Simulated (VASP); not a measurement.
# Li3TmCu2 (P-3m1) in VASP: single point with PBE

Aim: the single point of Li3TmCu2 with PBE.

Program: VASP 6.6.1. These are calculated values, not measurements. Logs are shortened: lines on timing, memory, paths and dates and some standing lists are left out, and cuts for length are marked.

### 1 The crystal as given

Symmetry: P-3m1, No. 164, trigonal system. Conventional cell: a = 4.101 Å, b = 4.101 Å, c = 6.507 Å, α = 90.00°, β = 90.00°, γ = 120.00°. Li (site symmetry 3m) is surrounded by 4 Cu at 2.48 to 2.58 Å and 3 Li at 2.54 Å. Li (site symmetry -3m) has 6 Li at 2.54 Å and 6 Cu at 2.89 Å as nearest neighbours. Tm (site symmetry -3m) is surrounded by 6 Cu at 2.86 Å and 2 Li at 3.25 Å. Cu (site symmetry 3m) has 4 Li at 2.48 to 2.58 Å as nearest neighbours.

The cell was built by a generator and needn't be a form met in nature.

### 2 Single point, PBE, collinear spin, twin_end start

INCAR reads:

```
SYSTEM = Li3TmCu2
PREC = Accurate
ENCUT = 520
EDIFF = 1E-7
ISMEAR = -1
SIGMA = 0.1
LREAL = .False.
LASPH = .True.
NELM = 150
ALGO = Normal
ISIF = 2
LWAVE = .False.
LCHARG = .False.
ISPIN = 2
MAGMOM = 0 0 0 1.5 0 0
LORBIT = 11
LMAXMIX = 6
GGA = PE
NBANDS = 40
```

KPOINTS reads:

```
regular mesh
0
Gamma
  6 6 4
  0 0 0
```

POSCAR reads:

```
Li3TmCu2
1.0
    4.1011519900      0.0000000000      0.0000000000
   -2.0505754900      3.5517036800      0.0000000000
    0.0000000000      0.0000000000      6.5067211100
Li Tm Cu
3 1 2
Direct
    0.3333000000      0.6667000000      0.6430000000
    0.6667000000      0.3333000000      0.3570000000
    0.0000000000      0.0000000000      0.5000000000
    0.0000000000      0.0000000000      0.0000000000
    0.3333000000      0.6667000000      0.2461200000
    0.6667000000      0.3333000000      0.7538800000
```

Potentials or basis: VASP PAW PBE potentials, release 64 (Li_sv, Tm, Cu).

The run is started by

```bash
> cat potpaw_PBE.64/Li_sv/POTCAR potpaw_PBE.64/Tm/POTCAR potpaw_PBE.64/Cu/POTCAR > POTCAR
> mpirun -np 1 vasp_std > vasp.out
```

OUTCAR:

```text
SYSTEM = Li3TmCu2
   PREC = Accurate
   ENCUT = 520
   EDIFF = 1E-7
   ISMEAR = -1
   LREAL = .False.
   LASPH = .True.
   NELM = 150
   ISIF = 2
   ISPIN = 2
   LORBIT = 11
   GGA = PE

 ion  position               nearest neighbor table
   1  0.333  0.667  0.643-   6 2.48   6 2.48   6 2.48   3 2.54   3 2.54   3 2.54   5 2.58
   2  0.667  0.333  0.357-   5 2.48   5 2.48   5 2.48   3 2.54   3 2.54   3 2.54   6 2.58
   3  0.000  0.000  0.500-   1 2.54   2 2.54   2 2.54   1 2.54   2 2.54   1 2.54
   4  0.000  0.000  0.000-   5 2.86   6 2.86   6 2.86   5 2.86   6 2.86   5 2.86
   5  0.333  0.667  0.246-   2 2.48   2 2.48   2 2.48   1 2.58   4 2.86   4 2.86   4 2.86
   6  0.667  0.333  0.754-   1 2.48   1 2.48   1 2.48   2 2.58   4 2.86   4 2.86   4 2.86

  LATTYP: Found a hexagonal cell.
 ALAT       =     4.1011519900
 C/A-ratio  =     1.5865593682

  Lattice vectors:

 A1 = (   4.1011519900,   0.0000000000,   0.0000000000)
 A2 = (  -2.0505754900,   3.5517036800,   0.0000000000)
 A3 = (   0.0000000000,   0.0000000000,   6.5067211100)

Analysis of symmetry for initial positions (statically):
=====================================================================
 Subroutine PRICEL returns:
 Original cell was already a primitive cell.

 Routine SETGRP: Setting up the symmetry group for a
 hexagonal supercell.

 Subroutine GETGRP returns: Found  4 space group operations
 (whereof  4 operations were pure point group operations)
 out of a pool of 24 trial point group operations.

The static configuration has the point symmetry C_2h.

Analysis of symmetry for dynamics (positions and initial velocities):
=====================================================================
 Subroutine PRICEL returns:
 Original cell was already a primitive cell.

 Routine SETGRP: Setting up the symmetry group for a
 hexagonal supercell.

 Subroutine GETGRP returns: Found  4 space group operations
 (whereof  4 operations were pure point group operations)
 out of a pool of 24 trial point group operations.

The dynamic configuration has the point symmetry C_2h.

Analysis of structural, dynamic, and magnetic symmetry:
=====================================================================
 Subroutine PRICEL returns:
 Original cell was already a primitive cell.

[... 149 lines left out ...]
 maximum number of plane-waves:      2580
 NGX is ok and might be reduce to    32
   NGX = 15   NGY = 15   NGZ = 25

 number of electron      54.0000015 magnetization       1.3366269

 Free energy of the ion-electron system (eV)
  ---------------------------------------------------
  ext. energy  EPLUGINS =         0.00000000
  ---------------------------------------------------
  free energy    TOTEN  =       -17.20033054 eV

  energy without entropy =      -16.91444400  energy(sigma->0) =      -17.05738727

 E-fermi :   3.4208     XC(G=0):  -9.9585

 val. band max:        3.4179160802   @ k =   0.5000   0.3333   0.0000
 cond. band min:       3.4230536118   @ k =   0.3333   0.3333   0.0000
 fundamental gap:      0.0051375316
 Fermi energy:         3.4207796909

 spin component 1

 k-point     1 :       0.0000    0.0000    0.0000
  band No.  band energies     occupation
      1     -47.0174      1.00000
      2     -42.6874      1.00000
      3     -42.2772      1.00000
      4     -42.2700      1.00000
      5     -20.2516      1.00000
      6     -20.1616      1.00000
[... 997 lines left out ...]
     38      10.6316      0.00000
     39      12.3057      0.00000

 [... further k-points ...]

 spin component 2

 k-point     1 :       0.0000    0.0000    0.0000
  band No.  band energies     occupation
      1     -46.4239      1.00000
      2     -42.6889      1.00000
      3     -42.2791      1.00000
      4     -42.2719      1.00000
      5     -19.8478      1.00000
      6     -19.7498      1.00000
[... 997 lines left out ...]
     38      10.6580      0.00000
     39      12.3441      0.00000

 [... further k-points ...]

 [bands above 39 left out]

------------------------ aborting loop because EDIFF is reached ----------------------------------------

  FORCE on cell =-STRESS in cart. coord.  units (eV):
  Direction    XX          YY          ZZ          XY          YZ          ZX
  --------------------------------------------------------------------------------------
  -------------------------------------------------------------------------------------
  Total        3.7458501      3.7406638      2.6846895     -0.0044944     -0.0019031      0.0033004
  in kB       63.3222297     63.2345558     45.3836956     -0.0759765     -0.0321713      0.0557924
  external PRESSURE =      57.3134937 kB  Pullay stress =       0.0000000 kB

 VOLUME and BASIS-vectors are now :
 -----------------------------------------------------------------------------
  energy-cutoff  :      520.00
  volume of cell :       94.78
      direct lattice vectors                 reciprocal lattice vectors
     4.101151990  0.000000000  0.000000000     0.243833928  0.140777475  0.000000000
    -2.050575490  3.551703680  0.000000000     0.000000000  0.281555020  0.000000000
     0.000000000  0.000000000  6.506721110     0.000000000  0.000000000  0.153687239

 POSITION                                       TOTAL-FORCE (eV/Angst)
 -----------------------------------------------------------------------------------
     -0.00020      2.36792      4.18382         0.001311     -0.000757      0.077511
      2.05078      1.18378      2.32290        -0.001311      0.000757     -0.077511
      0.00000      0.00000      3.25336         0.000000     -0.000000      0.000000
      0.00000      0.00000      0.00000         0.000000     -0.000000      0.000000
     -0.00020      2.36792      1.60143         0.001212     -0.000700      0.217334
      2.05078      1.18378      4.90529        -0.001212      0.000700     -0.217334
 -----------------------------------------------------------------------------------
    total drift:                                0.000000      0.000000     -0.000000

  FREE ENERGIE OF THE ION-ELECTRON SYSTEM (eV)
  ---------------------------------------------------
  free  energy   TOTEN  =       -17.2003305388 eV

  energy  without entropy=      -16.9144439958  energy(sigma->0) =      -17.05738727

 total charge

# of ion       s       p       d       f       tot
--------------------------------------------------
    1        2.048   0.077   0.000   0.000   2.125
    2        2.048   0.077   0.000   0.000   2.125
    3        2.045   0.062   0.000   0.000   2.107
    4        2.177   6.003   0.397  12.456  21.033
    5        0.587   0.228   9.161   0.000   9.977
    6        0.587   0.228   9.161   0.000   9.977
--------------------------------------------------
tot          9.494   6.674  18.719  12.456  47.344

 magnetization (x)

# of ion       s       p       d       f       tot
--------------------------------------------------
    1       -0.000  -0.001   0.000   0.000  -0.001
    2       -0.000  -0.001   0.000   0.000  -0.001
    3       -0.000  -0.001   0.000   0.000  -0.001
    4        0.003  -0.017   0.004   1.361   1.351
    5       -0.001  -0.003   0.002   0.000  -0.002
    6       -0.001  -0.003   0.002   0.000  -0.002
--------------------------------------------------
tot         -0.000  -0.025   0.008   1.361   1.344
```

OSZICAR:

```text
N       E                     dE             d eps       ncg     rms          rms(c)
DAV:   1     0.421633937238E+03    0.42163E+03   -0.20129E+04 10952   0.654E+03
DAV:   2     0.797490401676E+02   -0.34188E+03   -0.31699E+03  9792   0.859E+02
[... 38 lines left out ...]
DAV:  41    -0.172003284922E+02   -0.26920E-05   -0.13034E-05 13176   0.101E-01    0.196E-01
DAV:  42    -0.172003257955E+02    0.26967E-05   -0.19046E-05 11120   0.127E-01    0.121E-01
DAV:  43    -0.172003285707E+02   -0.27752E-05   -0.11838E-05 12216   0.900E-02    0.655E-02
DAV:  44    -0.172003309331E+02   -0.23624E-05   -0.36468E-06 11576   0.666E-02    0.525E-02
DAV:  45    -0.172003306186E+02    0.31446E-06   -0.13019E-06  8584   0.348E-02    0.381E-02
DAV:  46    -0.172003305388E+02    0.79855E-07   -0.64968E-07  7512   0.299E-02
   1 F= -.17200331E+02 E0= -.17057387E+02  d E =-.285887E+00  mag=     1.3367
```

stdout:

```text
POSCAR found type information on POSCAR LiTmCu
 POSCAR found :  3 types and       6 ions
 scaLAPACK will be used
 LDA part: xc-table for (Slater+PW92), standard interpolation
 POSCAR, INCAR and KPOINTS ok, starting setup
 FFT: planning ... GRIDC
 FFT: planning ... GRID_SOFT
 FFT: planning ... GRID
 WAVECAR not read
 entering main loop
```

It took 41 min on 1 thread of AMD EPYC, shared host; peak memory 0.43 GiB.

What came out:

```
Free energy                                           : -17.2003 eV
Largest force                                         : 0.217 eV/Å
Band gap on the k mesh                                : none (metal or under the smearing width)
Net moment                                            : 1.34 μB per cell
Site moments                                          : Li -0.00; Tm +1.35; Cu -0.00 μB
Valence electrons inside the program's atomic spheres : Li 2.12, 2.11; Tm 21.03; Cu 9.98
```

Forces in eV/Å, atoms in the order of the input:
```
Li   0.001 -0.001  0.078
Li  -0.001  0.001 -0.078
Li   0.000  0.000  0.000
Tm   0.000  0.000  0.000
Cu   0.001 -0.001  0.217
Cu  -0.001  0.001 -0.217
```

Levels at points of the mesh, in eV from the Fermi level:
Spin up:
| k point | band 24 | band 25 | band 26 | band 27 | band 28 | band 29 | band 30 | band 31 | band 32 | band 33 |
| --- | --- | --- | --- | --- | --- | --- | --- | --- | --- | --- |
| (0.00, 0.00, 0.00) | -1.23 | -1.21 | -1.21 | -1.20 | 1.68 | 1.68 | 3.42 | 3.90 | 3.90 | 4.58 |
| (0.50, 0.00, 0.00) | -1.27 | -1.24 | -1.21 | -1.20 | -0.17 | 0.52 | 0.78 | 1.07 | 1.74 | 3.54 |
| (0.50, 0.50, 0.00) | -1.27 | -1.24 | -1.21 | -1.20 | -0.17 | 0.52 | 0.78 | 1.07 | 1.74 | 3.54 |
| (0.00, 0.00, 0.50) | -1.21 | -1.21 | -1.20 | 0.32 | 1.84 | 1.97 | 1.97 | 3.43 | 3.43 | 4.13 |
| (0.50, 0.00, 0.50) | -1.28 | -1.23 | -1.21 | -1.21 | -1.16 | 0.40 | 0.68 | 2.14 | 3.30 | 3.72 |
| (0.50, 0.50, 0.50) | -1.28 | -1.23 | -1.21 | -1.21 | -1.16 | 0.40 | 0.68 | 2.14 | 3.30 | 3.72 |
Spin down:
| k point | band 23 | band 24 | band 25 | band 26 | band 27 | band 28 | band 29 | band 30 | band 31 | band 32 |
| --- | --- | --- | --- | --- | --- | --- | --- | --- | --- | --- |
| (0.00, 0.00, 0.00) | -0.53 | -0.52 | -0.07 | -0.04 | -0.04 | 1.72 | 1.72 | 3.49 | 3.99 | 3.99 |
| (0.50, 0.00, 0.00) | -0.53 | -0.52 | -0.21 | -0.06 | -0.01 | 0.05 | 0.54 | 0.83 | 1.12 | 1.78 |
| (0.50, 0.50, 0.00) | -0.53 | -0.52 | -0.21 | -0.06 | -0.01 | 0.05 | 0.54 | 0.83 | 1.12 | 1.78 |
| (0.00, 0.00, 0.50) | -0.52 | -0.07 | -0.04 | -0.04 | 0.35 | 1.87 | 2.02 | 2.02 | 3.48 | 3.48 |
| (0.50, 0.00, 0.50) | -0.55 | -0.52 | -0.50 | -0.03 | -0.03 | 0.01 | 0.40 | 0.71 | 2.18 | 3.33 |
| (0.50, 0.50, 0.50) | -0.55 | -0.52 | -0.50 | -0.03 | -0.03 | 0.01 | 0.40 | 0.71 | 2.18 | 3.33 |

Caveat: the cutoff is under 1.25 times the usual one of these potentials, so pressure, stress and relaxed cells hold a basis-set (Pulay) error; the magnetic or orbital state may not be the lowest; spin-orbit coupling is left out, which moves the levels of the heavy elements; without U or exact exchange the f levels are misplaced, which can close gaps and shift moments and volumes. The state reached can hang on the start; a lower one may exist.
